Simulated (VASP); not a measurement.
# A VASP study of Ti3Sn (LDA): structure first, properties next, part 2 of 5

What structure does Ti3Sn take at this level, and what are its properties? The start is a computed cell from the Materials Project.

VASP 6.6.1; LDA; plane waves and PAW (Ti_sv, Sn_d).

Still holding for the runs below: The k-mesh is coarse for a metal.

So far. Step 2 (Full relaxation (LDA)): It ends with a largest force of 0.008 eV/Å and a pressure of 0.03 GPa. The relaxed cell has a, b, c = 5.619, 10.281, 4.639 Å (conventional setting).

### 3. Second relaxation

The basis stayed that of the start cell while the cell moved. A rerun from the cell reached resets it; the error of the finite cutoff stays.

File INCAR:

```
SYSTEM = Ti3Sn
PREC = Accurate
ENCUT = 400
EDIFF = 1E-06
NELM = 100
ISMEAR = 1
SIGMA = 0.2
LREAL = .FALSE.
ALGO = Normal
GGA = CA
NBANDS = 62
LASPH = .TRUE.
LORBIT = 11
LWAVE = .FALSE.
LCHARG = .FALSE.
KPAR = 4
IBRION = 2
NSW = 60
ISIF = 3
EDIFFG = -0.01
```

File POSCAR:

```
Ti3Sn
1.0
    2.8093921562     -5.1402548933      0.0000000000
    2.8093921562      5.1402548933      0.0000000000
    0.0000000000      0.0000000000      4.6385973049
Ti Sn
6 2
Direct
    0.1777548326      0.8222451674      0.7500000000
    0.8222451674      0.1777548326      0.2500000000
    0.1675220511      0.3128911877      0.7500000000
    0.3128911877      0.1675220511      0.2500000000
    0.8324779489      0.6871088123      0.2500000000
    0.6871088123      0.8324779489      0.7500000000
    0.6673876591      0.3326123409      0.7500000000
    0.3326123409      0.6673876591      0.2500000000
```

File KPOINTS:

```
Automatic mesh
0
Gamma
5 5 5
0 0 0
```

Potentials, in the order of the species: Ti_sv and Sn_d (LDA family, release 64).

Command:

```
$ mpirun -np 4 vasp_std
```

Output:

```text
[... set-up lines as in an earlier step ...]
 entering main loop
       N       E                     dE             d eps       ncg     rms          rms(c)
DAV:   1     0.126214705880E+04    0.12621E+04   -0.42014E+04  3388   0.199E+03
DAV:   2     0.136380710574E+03   -0.11258E+04   -0.11048E+04  3348   0.604E+02
DAV:   3    -0.423898832168E+02   -0.17877E+03   -0.17286E+03  4266   0.215E+02
DAV:   4    -0.679074038049E+02   -0.25518E+02   -0.24837E+02  4848   0.687E+01
DAV:   5    -0.698358382785E+02   -0.19284E+01   -0.19197E+01  5336   0.167E+01    0.225E+01
DAV:   6    -0.632459243381E+02    0.65899E+01   -0.31076E+01  4408   0.312E+01    0.560E+00
DAV:   7    -0.632995289163E+02   -0.53605E-01   -0.40273E+00  4712   0.126E+01    0.478E+00
DAV:   8    -0.631965710348E+02    0.10296E+00   -0.13495E+00  4792   0.738E+00    0.350E+00
DAV:   9    -0.631706982025E+02    0.25873E-01   -0.49930E-01  4642   0.470E+00    0.112E+00
DAV:  10    -0.631698299608E+02    0.86824E-03   -0.99896E-02  4288   0.244E+00    0.342E-01
DAV:  11    -0.631710287847E+02   -0.11988E-02   -0.17811E-02  4426   0.899E-01    0.927E-02
DAV:  12    -0.631713041839E+02   -0.27540E-03   -0.13071E-03  5392   0.214E-01    0.311E-02
DAV:  13    -0.631712885080E+02    0.15676E-04   -0.12108E-04  4714   0.630E-02    0.167E-02
DAV:  14    -0.631712888691E+02   -0.36112E-06   -0.21298E-05  4320   0.310E-02    0.434E-03
DAV:  15    -0.631712886675E+02    0.20159E-06   -0.57016E-06  3530   0.167E-02
   1 F= -.63171289E+02 E0= -.63177610E+02  d E =-.631713E+02
 curvature:   0.00 expect dE= 0.000E+00 dE for cont linesearch  0.000E+00
 trial: gam= 0.00000 g(F)=  0.337E-04 g(S)=  0.929E-04 ort = 0.000E+00 (trialstep = 0.100E+01)
 search vector abs. value=  0.127E-03
 bond charge predicted
       N       E                     dE             d eps       ncg     rms          rms(c)
DAV:   1    -0.631725712592E+02   -0.12824E-02   -0.47148E-02  4348   0.208E+00    0.285E-01
DAV:   2    -0.631715247228E+02    0.10465E-02   -0.90334E-03  3972   0.647E-01    0.130E-01
DAV:   3    -0.631713098081E+02    0.21491E-03   -0.16644E-03  4594   0.264E-01    0.574E-02
DAV:   4    -0.631713372333E+02   -0.27425E-04   -0.90721E-04  4568   0.239E-01    0.610E-02
DAV:   5    -0.631712973072E+02    0.39926E-04   -0.29478E-04  4480   0.133E-01    0.128E-02
DAV:   6    -0.631713073147E+02   -0.10008E-04   -0.48456E-05  5010   0.326E-02    0.131E-02
DAV:   7    -0.631713141052E+02   -0.67905E-05   -0.22798E-05  4248   0.166E-02    0.695E-03
DAV:   8    -0.631713144075E+02   -0.30230E-06   -0.29598E-06  3012   0.101E-02
   2 F= -.63171314E+02 E0= -.63177603E+02  d E =-.257400E-04
 trial-energy change:   -0.000026  1 .order   -0.000036   -0.000127    0.000055
 step:   0.6187(harm=  0.6979)  dis= 0.00035  next Energy=   -63.171325 (dE=-0.367E-04)
 bond charge predicted
       N       E                     dE             d eps       ncg     rms          rms(c)
DAV:   1    -0.631715086888E+02   -0.19458E-03   -0.68559E-03  4310   0.795E-01    0.109E-01
DAV:   2    -0.631713561089E+02    0.15258E-03   -0.13113E-03  3876   0.247E-01    0.499E-02
DAV:   3    -0.631713238262E+02    0.32283E-04   -0.24068E-04  4570   0.986E-02    0.208E-02
DAV:   4    -0.631713289056E+02   -0.50794E-05   -0.12899E-04  4602   0.902E-02    0.239E-02
DAV:   5    -0.631713226231E+02    0.62825E-05   -0.44435E-05  4240   0.515E-02    0.490E-03
DAV:   6    -0.631713240486E+02   -0.14255E-05   -0.66691E-06  4000   0.122E-02    0.501E-03
DAV:   7    -0.631713250512E+02   -0.10026E-05   -0.35374E-06  3360   0.720E-03    0.238E-03
DAV:   8    -0.631713250953E+02   -0.44107E-07   -0.39336E-07  2142   0.451E-03
   3 F= -.63171325E+02 E0= -.63177625E+02  d E =-.364278E-04
 curvature:  -0.32 expect dE=-0.140E-04 dE for cont linesearch -0.121E-06
 trial: gam= 0.28612 g(F)=  0.225E-04 g(S)=  0.206E-04 ort = 0.688E-05 (trialstep = 0.924E+00)
 search vector abs. value=  0.574E-04
 reached required accuracy - stopping structural energy minimisation
```

Run time: 44 s. Hardware: 4 MPI ranks of AMD EPYC 9R45, shared host; peak memory 0.92 GiB; 2.8 min of CPU time.

OUTCAR, selected parts (step 3):

```text
  LATTYP: Found a base centered orthorhombic cell.
 ALAT       =     5.6187843124
 B/A-ratio  =     1.8296679878
 C/A-ratio  =     0.8255517648

 Found     27 irreducible k-points:

   dimension x,y,z NGX =    40 NGY =   40 NGZ =   30
   dimension x,y,z NGXF=    80 NGYF=   80 NGZF=   60

   ENCUT  =  400.0 eV  29.40 Ry    5.42 a.u.   9.55  9.55  7.56*2*pi/ulx,y,z

   NELECT =     100.0000    total number of electrons

 E-fermi :   9.9374

 k-point     1 :       0.0000    0.0000    0.0000
  band No.  band energies     occupation
    ...
     46       8.6707      2.00000
     47       8.9154      2.00000
     48       8.9174      2.00000
     49       9.3235      2.00013
     50       9.5579      2.02195
     51      10.0665      0.12131
     52      10.2827     -0.03484
     53      10.4021     -0.00491
     54      10.8152     -0.00000
     55      10.9625     -0.00000
    ...

 k-point     2 :       0.2000    0.0000    0.0000
  band No.  band energies     occupation
    ...
     46       8.7976      2.00000
     47       8.8819      2.00000
     48       9.1999      2.00000
     49       9.5121      2.01039
     50       9.5402      2.01672
     51      10.3297     -0.01810
     52      10.3411     -0.01507
     53      10.3991     -0.00523
     54      10.7183     -0.00000
     55      10.9397     -0.00000
    ...

  Total        0.0090503      0.0227181      0.0530319      0.0000000      0.0000000      0.0000000
  in kB        0.1083078      0.2718758      0.6346519      0.0000000      0.0000000      0.0000000
  external PRESSURE =       0.3382785 kB  Pullay stress =       0.0000000 kB

  energy-cutoff  :      400.00
  volume of cell :      133.88
      direct lattice vectors                 reciprocal lattice vectors
     2.808276785 -5.139085771 -0.000000000     0.178045128 -0.097293570  0.000000000
     2.808276785  5.139085771  0.000000000     0.178045128  0.097293570 -0.000000000
     0.000000000  0.000000000  4.638270188     0.000000000 -0.000000000  0.215597617

 POSITION                                       TOTAL-FORCE (eV/Angst)
 -----------------------------------------------------------------------------------
      2.80828      3.31226      3.47870         0.000000      0.003617      0.000000
      2.80828     -3.31226      1.15957         0.000000     -0.003617     -0.000000
      1.34948      0.74716      3.47870         0.009231      0.002603      0.000000
      1.34948     -0.74716      1.15957         0.009231     -0.002603     -0.000000
      4.26707     -0.74716      1.15957        -0.009231     -0.002603     -0.000000
      4.26707      0.74716      3.47870        -0.009231      0.002603      0.000000
      2.80828     -1.72057      3.47870         0.000000     -0.006033     -0.000000
      2.80828      1.72057      1.15957         0.000000      0.006033      0.000000
 -----------------------------------------------------------------------------------
    total drift:                               -0.000000     -0.000000      0.000000

  FREE ENERGIE OF THE ION-ELECTRON SYSTEM (eV)
  ---------------------------------------------------
  free  energy   TOTEN  =       -63.1713250953 eV

  energy  without entropy=      -63.1902260138  energy(sigma->0) =      -63.17762540

 total charge
# of ion       s       p       d       tot
------------------------------------------
    1        2.212   6.137   1.990  10.339
    2        2.212   6.137   1.990  10.339
    3        2.224   6.121   2.015  10.360
    4        2.224   6.121   2.015  10.360
    5        2.224   6.121   2.015  10.360
    6        2.224   6.121   2.015  10.360
    7        1.121   1.519  10.028  12.668
    8        1.121   1.519  10.028  12.668
--------------------------------------------------
tot         15.561  39.797  32.097  87.454

[... 4 parts as in an earlier step ...]

[... 7 further parts left out ...]
```

CONTCAR:

```
Ti3Sn
   1.00000000000000
     2.8082767852349511   -5.1390857707187738   -0.0000000000000000
     2.8082767852349511    5.1390857707187738    0.0000000000000000
     0.0000000000000000    0.0000000000000000    4.6382701883272306
  Ti              Sn
     6     2
Direct
     0.1777380358922913    0.8222619641077087    0.7500000000000000
     0.8222619641077087    0.1777380358922913    0.2500000000000000
     0.1675747665683966    0.3129631771556615    0.7500000000000000
     0.3129631771556615    0.1675747665683966    0.2500000000000000
     0.8324252334316032    0.6870368228443385    0.2500000000000000
     0.6870368228443385    0.8324252334316032    0.7500000000000000
     0.6674000078747129    0.3325999921252871    0.7500000000000000
     0.3325999921252871    0.6674000078747129    0.2500000000000000
```

Little changed from the start: no atom moved by 0.005 Å and no cell edge by 0.1 %.

Numbers from this step:

```
free energy (TOTEN)             : -63.1713 eV
energy at zero smearing         : -63.1776 eV
Fermi energy                    : 9.937 eV
pressure                        : 0.03383 GPa
SCF cycles over all ionic steps : 31
```

It ends with a largest force of 0.010 eV/Å and a pressure of 0.03 GPa. The volume moved by only 0.07 %, so the volume is settled.

(Continued in part 3 of 5.)

[Lines on the potential files, build, host, timing and source positions are cut from VASP's logs without a mark.]

[Logs are printed without paths, hosts, clocks, repeated set-up lines and the standing remarks that a program may print on its own settings, such as how far it seeks lower states.]

[Hosts, paths, dates, database ids (printed as entryN), source tags and the programs' standing remarks are cut or masked in the printed files.]

[A measured line is paired with the nearest computed mode of its activity, which favours agreement.]

[In band tables of VASP the shares of atoms and orbitals are scaled to a sum of 1 inside the atoms' spheres.]
